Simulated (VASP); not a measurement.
## HF on Si(100), buckled dimers

Does HF stick to Si(100), buckled dimers, and does it stay whole? The molecule starts over a lower dimer atom site, upright.

Method: PBE with D3(BJ); plane waves and PAW (Si, H), in the first sound run; inputs show where later runs differ, in VASP 6.6.1.

## Step 1: Set-up

The cell holds 32 atoms: 24 Si and 8 H. Its edges and angles: a = 7.707 Å, b = 7.707 Å, c = 25.549 Å, α = 90.0°, β = 90.0°, γ = 90.0°. It derives from Si. six layers of Si with buckled dimers on top and H below. Vacuum lies along c.

## Step 2: Relaxing the slab

The free atoms relax, while those held by selective dynamics keep their cut positions.

Input file INCAR:

```
SYSTEM = Si3H
PREC = Normal
ENCUT = 400
EDIFF = 1E-05
NELM = 120
ISMEAR = 0
SIGMA = 0.05
LREAL = Auto
ALGO = Fast
GGA = PE
IVDW = 12
NBANDS = 80
LORBIT = 11
LWAVE = .FALSE.
LCHARG = .FALSE.
KPAR = 4
NCORE = 2
IBRION = 2
NSW = 40
ISIF = 2
EDIFFG = -0.03
POTIM = 0.4
MAXMIX = 40
IDIPOL = 3
LDIPOL = .TRUE.
DIPOL = 0.5 0.5 0.423
```

Input file POSCAR:

```
Si3H
1.0
    7.7074639149      0.0000000000      0.0000000000
    0.0000000000      7.7074639149      0.0000000000
    0.0000000000      0.0000000000     25.5491610000
Si H
24 8
Selective dynamics
Direct
    0.0000000000      0.0000000000      0.3328003600  F F F
    0.5000000000      0.0000000000      0.3328003600  F F F
    0.0000000000      0.5000000000      0.3328003600  F F F
    0.5000000000      0.5000000000      0.3328003600  F F F
    0.2500000000      0.0000000000      0.3861289200  F F F
    0.7500000000      0.0000000000      0.3861289200  F F F
    0.2500000000      0.5000000000      0.3861289200  F F F
    0.7500000000      0.5000000000      0.3861289200  F F F
    0.2500000000      0.2500000000      0.4394574800  T T T
    0.7500000000      0.2500000000      0.4394574800  T T T
    0.2500000000      0.7500000000      0.4394574800  T T T
    0.7500000000      0.7500000000      0.4394574800  T T T
    0.0000000000      0.2500000000      0.4927860400  T T T
    0.5000000000      0.2500000000      0.4927860400  T T T
    0.0000000000      0.7500000000      0.4927860400  T T T
    0.5000000000      0.7500000000      0.4927860400  T T T
    0.0000000000      0.0000000000      0.5461146100  T T T
    0.5000000000      0.0000000000      0.5461146100  T T T
    0.0000000000      0.5000000000      0.5461146100  T T T
    0.5000000000      0.5000000000      0.5461146100  T T T
    0.2500000000      0.0973082700      0.6111852400  T T T
    0.7500000000      0.0973082700      0.5837870800  T T T
    0.2500000000      0.4026917300      0.5837870800  T T T
    0.7500000000      0.4026917300      0.6111852400  T T T
    0.0000000000      0.1430561400      0.2935517100  F F F
    0.0000000000      0.8569438600      0.2935517100  F F F
    0.5000000000      0.1430561400      0.2935517100  F F F
    0.5000000000      0.8569438600      0.2935517100  F F F
    0.0000000000      0.6430561400      0.2935517100  F F F
    0.0000000000      0.3569438600      0.2935517100  F F F
    0.5000000000      0.6430561400      0.2935517100  F F F
    0.5000000000      0.3569438600      0.2935517100  F F F
```

Input file KPOINTS:

```
Automatic mesh
0
Gamma
3 3 1
0 0 0
```

The projector-augmented-wave data sets are Si and H (PBE family, release 64).

On the command line:

```bash
> mpirun -np 8 vasp_std
```

The program printed:

```text
[banner, memory and clock lines left out]
running    8 mpi-ranks, on    1 nodes
 distrk:  each k-point on    2 cores,    4 groups
 distr:  one band on    2 cores,    1 groups

 POSCAR found type information on POSCAR SiH
 POSCAR found :  2 types and      32 ions
 LDA part: xc-table for (Slater+PW92), standard interpolation
 POSCAR, INCAR and KPOINTS ok, starting setup
 FFT: planning ... GRIDC
 FFT: planning ... GRID_SOFT
 FFT: planning ... GRID
 WAVECAR not read
 entering main loop
       N       E                     dE             d eps       ncg     rms          rms(c)
DAV:   1     0.445157019375E+03    0.44516E+03   -0.28516E+04   640   0.762E+02
DAV:   2    -0.100576798487E+03   -0.54573E+03   -0.52422E+03   896   0.163E+02
DAV:   3    -0.152946115900E+03   -0.52369E+02   -0.51608E+02   760   0.501E+01
DAV:   4    -0.154699204130E+03   -0.17531E+01   -0.17457E+01   944   0.109E+01
DAV:   5    -0.154765712139E+03   -0.66508E-01   -0.66455E-01   904   0.205E+00    0.189E+01
RMM:   6    -0.150902725796E+03    0.38630E+01   -0.27227E+00   640   0.304E+00    0.110E+01
RMM:   7    -0.149472687684E+03    0.14300E+01   -0.45285E+00   644   0.442E+00    0.162E+00
RMM:   8    -0.149436913454E+03    0.35774E-01   -0.50140E-01   665   0.190E+00    0.958E-01
RMM:   9    -0.149407556196E+03    0.29357E-01   -0.17989E-01   665   0.101E+00    0.331E-01
RMM:  10    -0.149407237191E+03    0.31901E-03   -0.44027E-02   749   0.503E-01    0.307E-01
RMM:  11    -0.149406616199E+03    0.62099E-03   -0.64257E-03   680   0.228E-01    0.147E-01
RMM:  12    -0.149405928296E+03    0.68790E-03   -0.51571E-03   657   0.167E-01    0.543E-02
RMM:  13    -0.149407625849E+03   -0.16976E-02   -0.17062E-03   695   0.985E-02    0.352E-02
RMM:  14    -0.149409226062E+03   -0.16002E-02   -0.69230E-04   648   0.621E-02    0.260E-02
RMM:  15    -0.149410199494E+03   -0.97343E-03   -0.30501E-04   639   0.395E-02    0.123E-02
RMM:  16    -0.149410774975E+03   -0.57548E-03   -0.92962E-05   564   0.246E-02    0.860E-03
RMM:  17    -0.149411090049E+03   -0.31507E-03   -0.39733E-05   503   0.160E-02    0.495E-03
RMM:  18    -0.149411213703E+03   -0.12365E-03   -0.20850E-05   466   0.103E-02    0.409E-03
RMM:  19    -0.149411340740E+03   -0.12704E-03   -0.12470E-05   447   0.764E-03    0.197E-03
RMM:  20    -0.149411359815E+03   -0.19075E-04   -0.32003E-06   395   0.447E-03    0.142E-03
RMM:  21    -0.149411398674E+03   -0.38859E-04   -0.25659E-06   377   0.356E-03    0.676E-04
RMM:  22    -0.149411416392E+03   -0.17718E-04   -0.12003E-06   325   0.262E-03    0.380E-04
RMM:  23    -0.149411424294E+03   -0.79018E-05   -0.51359E-07   262   0.209E-03
   1 F= -.15565939E+03 E0= -.15565892E+03  d E =-.155659E+03
 curvature:   0.00 expect dE= 0.000E+00 dE for cont linesearch  0.000E+00
 trial: gam= 0.00000 g(F)=  0.450E+00 g(S)=  0.000E+00 ort = 0.000E+00 (trialstep = 0.100E+01)
 search vector abs. value=  0.450E+00
 bond charge predicted
       N       E                     dE             d eps       ncg     rms          rms(c)
DAV:   1    -0.149830240114E+03   -0.41882E+00   -0.40043E+00   704   0.454E+00    0.922E-01
RMM:   2    -0.149836128198E+03   -0.58881E-02   -0.21776E-01   646   0.130E+00    0.358E-01
RMM:   3    -0.149842907413E+03   -0.67792E-02   -0.45071E-02   670   0.664E-01    0.160E-01
RMM:   4    -0.149843628665E+03   -0.72125E-03   -0.12116E-02   733   0.338E-01    0.123E-01
RMM:   5    -0.149844385737E+03   -0.75707E-03   -0.19190E-03   677   0.136E-01    0.313E-02
RMM:   6    -0.149844438299E+03   -0.52562E-04   -0.76301E-04   743   0.738E-02    0.147E-02
RMM:   7    -0.149844485321E+03   -0.47022E-04   -0.74630E-05   576   0.241E-02    0.107E-02
RMM:   8    -0.149844523348E+03   -0.38027E-04   -0.13777E-05   443   0.100E-02    0.563E-03
RMM:   9    -0.149844533876E+03   -0.10528E-04   -0.58986E-06   437   0.661E-03    0.219E-03
RMM:  10    -0.149844549160E+03   -0.15284E-04   -0.45667E-06   434   0.500E-03    0.919E-04
RMM:  11    -0.149844555921E+03   -0.67601E-05   -0.14211E-06   351   0.333E-03
   2 F= -.15606463E+03 E0= -.15606450E+03  d E =-.405242E+00
[... from here on, the cycles between the ionic steps are left out ...]
   3 F= -.15649227E+03 E0= -.15649206E+03  d E =-.832878E+00
   4 F= -.15649508E+03 E0= -.15649487E+03  d E =-.835689E+00
   5 F= -.15661167E+03 E0= -.15661142E+03  d E =-.116597E+00
   6 F= -.15664627E+03 E0= -.15664602E+03  d E =-.151194E+00
   7 F= -.15670980E+03 E0= -.15670956E+03  d E =-.635290E-01
   8 F= -.15671734E+03 E0= -.15671710E+03  d E =-.710725E-01
   9 F= -.15674132E+03 E0= -.15674124E+03  d E =-.239782E-01
  10 F= -.15673868E+03 E0= -.15673866E+03  d E =-.213361E-01
  11 F= -.15674528E+03 E0= -.15674524E+03  d E =-.279359E-01
  12 F= -.15675209E+03 E0= -.15675208E+03  d E =-.681164E-02
  13 F= -.15675202E+03 E0= -.15675201E+03  d E =-.673727E-02
  14 F= -.15675611E+03 E0= -.15675611E+03  d E =-.409759E-02
  15 F= -.15675619E+03 E0= -.15675618E+03  d E =-.417282E-02
  16 F= -.15675870E+03 E0= -.15675869E+03  d E =-.250711E-02
  17 F= -.15675883E+03 E0= -.15675882E+03  d E =-.264397E-02
  18 F= -.15676024E+03 E0= -.15676022E+03  d E =-.140896E-02
  19 F= -.15676024E+03 E0= -.15676021E+03  d E =-.140343E-02
  20 F= -.15676059E+03 E0= -.15676055E+03  d E =-.357861E-03
 trial-energy change:   -0.000358  1 .order   -0.000518   -0.001393    0.000356
 step:   1.7308(harm=  2.0395)  dis= 0.00307  next Energy=  -156.760658 (dE=-0.421E-03)
 bond charge predicted
       N       E                     dE             d eps       ncg     rms          rms(c)
DAV:   1    -0.150538645063E+03   -0.39921E-03   -0.52695E-03   704   0.177E-01    0.318E-02
RMM:   2    -0.150538658738E+03   -0.13675E-04   -0.25269E-04   630   0.471E-02    0.145E-02
RMM:   3    -0.150538667258E+03   -0.85209E-05   -0.59978E-05   569   0.239E-02
  21 F= -.15676068E+03 E0= -.15676064E+03  d E =-.442391E-03
 curvature:  -1.21 expect dE=-0.183E-03 dE for cont linesearch -0.196E-04
 trial: gam=-0.02794 g(F)=  0.152E-03 g(S)=  0.000E+00 ort = 0.127E-03 (trialstep = 0.240E+01)
 search vector abs. value=  0.145E-03
 reached required accuracy - stopping structural energy minimisation
```

It took 6.5 min on 8 MPI ranks of AMD EPYC 7R43, shared host; peak memory 3.7 GiB.

Lines that name or quote the potential files are left out of all logs, and their timing lines are given in words.

OUTCAR, selected parts (step 2):

```text
ion  position               nearest neighbor table
   1  0.000  0.000  0.333-  25 1.49  26 1.49   5 2.36   6 2.36
   2  0.500  0.000  0.333-  27 1.49  28 1.49   5 2.36   6 2.36
   3  0.000  0.500  0.333-  29 1.49  30 1.49   7 2.36   8 2.36
   4  0.500  0.500  0.333-  31 1.49  32 1.49   7 2.36   8 2.36
   5  0.250  0.000  0.386-   1 2.36   2 2.36   9 2.36  11 2.36
   6  0.750  0.000  0.386-   1 2.36   2 2.36  10 2.36  12 2.36
   7  0.250  0.500  0.386-   3 2.36   4 2.36   9 2.36  11 2.36
   8  0.750  0.500  0.386-   3 2.36   4 2.36  10 2.36  12 2.36
   9  0.250  0.250  0.439-  13 2.36  14 2.36   5 2.36   7 2.36
  10  0.750  0.250  0.439-  13 2.36  14 2.36   6 2.36   8 2.36
  11  0.250  0.750  0.439-  15 2.36  16 2.36   5 2.36   7 2.36
  12  0.750  0.750  0.439-  15 2.36  16 2.36   6 2.36   8 2.36
  13  0.000  0.250  0.493-   9 2.36  10 2.36  17 2.36  19 2.36
  14  0.500  0.250  0.493-   9 2.36  10 2.36  18 2.36  20 2.36
  15  0.000  0.750  0.493-  11 2.36  12 2.36  17 2.36  19 2.36
  16  0.500  0.750  0.493-  11 2.36  12 2.36  18 2.36  20 2.36
  17  0.000  0.000  0.546-  22 2.28  15 2.36  13 2.36  21 2.65
  18  0.500  0.000  0.546-  22 2.28  16 2.36  14 2.36  21 2.65
  19  0.000  0.500  0.546-  23 2.28  15 2.36  13 2.36  24 2.65
  20  0.500  0.500  0.546-  23 2.28  16 2.36  14 2.36  24 2.65
  21  0.250  0.097  0.611-  23 2.46  18 2.65  17 2.65
  22  0.750  0.097  0.584-  17 2.28  18 2.28  24 2.46
  23  0.250  0.403  0.584-  19 2.28  20 2.28  21 2.46
  24  0.750  0.403  0.611-  22 2.46  20 2.65  19 2.65
  25  0.000  0.143  0.294-   1 1.49
  26  0.000  0.857  0.294-   1 1.49
  27  0.500  0.143  0.294-   2 1.49
  28  0.500  0.857  0.294-   2 1.49
  29  0.000  0.643  0.294-   3 1.49
  30  0.000  0.357  0.294-   3 1.49
  31  0.500  0.643  0.294-   4 1.49
  32  0.500  0.357  0.294-   4 1.49

  LATTYP: Found a simple tetragonal cell.
 ALAT       =     7.7074639149
 C/A-ratio  =     3.3148596324

 Subroutine GETGRP returns: Found  4 space group operations
 (whereof  1 operations were pure point group operations)

The static configuration has the point symmetry C_1 .
 The point group associated with its full space group is C_2v.

 Found      4 irreducible k-points:

   k-points           NKPTS =      4   k-points in BZ     NKDIM =      4   number of bands    NBANDS=     80

   dimension x,y,z NGX =    40 NGY =   40 NGZ =  126
   dimension x,y,z NGXF=    80 NGYF=   80 NGZF=  252

   ENCUT  =  400.0 eV  29.40 Ry    5.42 a.u.  12.57 12.57 41.66*2*pi/ulx,y,z

   NELECT =     104.0000    total number of electrons

 k-points in reciprocal lattice and weights: Automatic mesh
   0.00000000  0.00000000  0.00000000       0.111
   0.33333333  0.00000000  0.00000000       0.222
   0.00000000  0.33333333  0.00000000       0.222
   0.33333333  0.33333333  0.00000000       0.444

 Edisp (eV)   -6.22234

 dipolmoment           0.000000      0.000000      0.025721 electrons x Angstroem

 average (electrostatic) potential at core
       1 -90.0267       2 -90.0267       3 -90.0267       4 -90.0267       5 -90.3760
       6 -90.3960       7 -90.3960       8 -90.3760       9 -90.2978      10 -90.2978
      11 -90.6280      12 -90.6280      13 -90.4660      14 -90.4660      15 -90.6968
      16 -90.6968      17 -90.5556      18 -90.5556      19 -90.5556      20 -90.5556
      21 -90.1210      22 -90.9946      23 -90.9946      24 -90.1210      25 -37.7046
      26 -37.6208      27 -37.7046      28 -37.6208      29 -37.6208      30 -37.7046
      31 -37.6208      32 -37.7046

 E-fermi :  -1.4999

 k-point     1 :       0.0000    0.0000    0.0000
  band No.  band energies     occupation
    ...
     48      -2.2625      2.00000
     49      -2.1646      2.00000
     50      -2.1295      2.00000
     51      -1.8913      2.00000
     52      -1.8693      2.00000
     53      -1.3939      0.00270
     54      -0.5437      0.00000
     55      -0.4756      0.00000
     56      -0.3809      0.00000
     57      -0.1611      0.00000
    ...

 k-point     2 :       0.3333    0.0000    0.0000
  band No.  band energies     occupation
    ...
     48      -2.5980      2.00000
     49      -2.2512      2.00000
     50      -2.1776      2.00000
     51      -2.0534      2.00000
     52      -1.7063      2.00000
     53      -0.7682      0.00000
     54      -0.6186      0.00000
     55       0.0270      0.00000
     56       0.2216      0.00000
     57       0.4331      0.00000
    ...

 k-point     3 :       0.0000    0.3333    0.0000
  band No.  band energies     occupation
    ...
     48      -2.3937      2.00000
     49      -2.1379      2.00000
     50      -1.9668      2.00000
     51      -1.8250      2.00000
     52      -1.7803      2.00000
     53      -1.2763      0.00000
     54      -0.5351      0.00000
     55       0.0335      0.00000
     56       0.1941      0.00000
     57       0.3034      0.00000
    ...

 Edisp (eV)   -6.22201

  Total      -4.06107     5.70316    -4.89403     0.00000     0.00000     0.00000
  in kB      -4.28698     6.02042    -5.16628     0.00000     0.00000     0.00000
  external pressure =       -1.14 kB  Pullay stress =        0.00 kB

  energy-cutoff  :      400.00
  volume of cell :     1517.75
      direct lattice vectors                 reciprocal lattice vectors
     7.707463915  0.000000000  0.000000000     0.129744364  0.000000000  0.000000000
     0.000000000  7.707463915  0.000000000     0.000000000  0.129744364  0.000000000
     0.000000000  0.000000000 25.549161000     0.000000000  0.000000000  0.039140229

 POSITION                                       TOTAL-FORCE (eV/Angst)
 -----------------------------------------------------------------------------------
      0.00000      0.00000      8.50277         0.002800     -0.159978     -0.296933
      3.85373      0.00000      8.50277        -0.002800     -0.159978     -0.296933
      0.00000      3.85373      8.50277        -0.002800      0.159978     -0.296933
      3.85373      3.85373      8.50277         0.002800      0.159978     -0.296933
      1.92687      0.00000      9.86527         0.000000     -0.469728     -0.305038
      5.78060      0.00000      9.86527         0.000000     -0.299761     -0.282766
      1.92687      3.85373      9.86527         0.000000      0.299761     -0.282766
      5.78060      3.85373      9.86527         0.000000      0.469728     -0.305038
      1.92687      1.91765     11.14658         0.000000      0.003813     -0.001115
      5.78060      1.93609     11.14658         0.000000     -0.003813     -0.001115
      1.92687      5.77098     11.29141         0.000000      0.001776     -0.020445
      5.78060      5.79022     11.29141         0.000000     -0.001776     -0.020445
      0.00000      1.92687     12.45438         0.000000      0.000000     -0.008739
      3.85373      1.92687     12.45438         0.000000      0.000000     -0.008739
      0.00000      5.78060     12.69892         0.000000      0.000000     -0.026155
      3.85373      5.78060     12.69892         0.000000      0.000000     -0.026155
      0.11379      0.09211     13.96553         0.001766      0.013517     -0.011230
      3.73995      0.09211     13.96553        -0.001766      0.013517     -0.011230
      7.59368      3.76163     13.96553        -0.001766     -0.013517     -0.011230
      3.96752      3.76163     13.96553         0.001766     -0.013517     -0.011230
      1.92687      0.62294     15.42965         0.000000      0.000219      0.005851
      5.78060      0.97869     14.70898         0.000000     -0.010147     -0.002662
      1.92687      2.87504     14.70898        -0.000000      0.010147     -0.002662
      5.78060      3.23079     15.42965         0.000000     -0.000219      0.005851
      0.00000      1.10260      7.50000         0.004982      0.112363      0.331396
      0.00000      6.60486      7.50000        -0.011335     -0.092076      0.297302
      3.85373      1.10260      7.50000        -0.004982      0.112363      0.331396
      3.85373      6.60486      7.50000         0.011335     -0.092076      0.297302
      0.00000      4.95633      7.50000         0.011335      0.092076      0.297302
      0.00000      2.75113      7.50000        -0.004982     -0.112363      0.331396
      3.85373      4.95633      7.50000        -0.011335      0.092076      0.297302
      3.85373      2.75113      7.50000         0.004982     -0.112363      0.331396
 -----------------------------------------------------------------------------------
    total drift:                                0.000000      0.000000      0.172157

  FREE ENERGIE OF THE ION-ELECTRON SYSTEM (eV)
  ---------------------------------------------------
  free  energy   TOTEN  =      -156.7606792787 eV

  energy  without entropy=     -156.7606057717  energy(sigma->0) =     -156.76064253

 reached required accuracy - stopping structural energy minimisation

 vacuum level on the upper side and lower side of the slab         3.281         3.195

 total charge
# of ion       s       p       d       tot
------------------------------------------
    1        0.744   0.996   0.000   1.740
    2        0.744   0.996   0.000   1.740
    3        0.744   0.996   0.000   1.740
    4        0.744   0.996   0.000   1.740
    5        0.745   0.949   0.000   1.695
    6        0.745   0.948   0.000   1.693
    7        0.745   0.948   0.000   1.693
    8        0.745   0.949   0.000   1.695
    9        0.754   0.969   0.000   1.722
   10        0.754   0.969   0.000   1.722
   11        0.749   0.907   0.000   1.657
   12        0.749   0.907   0.000   1.657
   13        0.764   0.919   0.000   1.682
   14        0.764   0.919   0.000   1.682
   15        0.749   0.905   0.000   1.655
   16        0.749   0.905   0.000   1.655
   17        0.757   0.905   0.000   1.663
   18        0.757   0.905   0.000   1.663
   19        0.757   0.905   0.000   1.663
   20        0.757   0.905   0.000   1.663
   21        0.823   0.812   0.000   1.636
   22        0.812   0.813   0.000   1.626
   23        0.812   0.813   0.000   1.626
   24        0.823   0.812   0.000   1.636
   25        0.569   0.016   0.000   0.585
   26        0.570   0.016   0.000   0.586
   27        0.569   0.016   0.000   0.585
   28        0.570   0.016   0.000   0.586
   29        0.570   0.016   0.000   0.586
   30        0.569   0.016   0.000   0.585
   31        0.570   0.016   0.000   0.586
   32        0.569   0.016   0.000   0.585
--------------------------------------------------
tot         22.845  22.179   0.000  45.024

[... 1 further part left out ...]
```

The gap is read on the k-mesh alone, so it is an upper bound where the band edges lie off the mesh. The run keeps the 4 symmetry operations of its start, so it cannot find a distortion of lower symmetry.

[end of part 1 of 11]

[Lines on the potential files, build, host, timing and source positions are cut from VASP's logs without a mark.]

[Logs are printed without paths, hosts, clocks, repeated set-up lines and the standing remarks that a program may print on its own settings, such as how far it seeks lower states.]

[Hosts, paths, dates, database ids (printed as entryN), source tags and the programs' standing remarks are cut or masked in the printed files.]

[Runs that stopped without an error message from VASP are left out.]

[In band tables of VASP the shares of atoms and orbitals are scaled to a sum of 1 inside the atoms' spheres.]
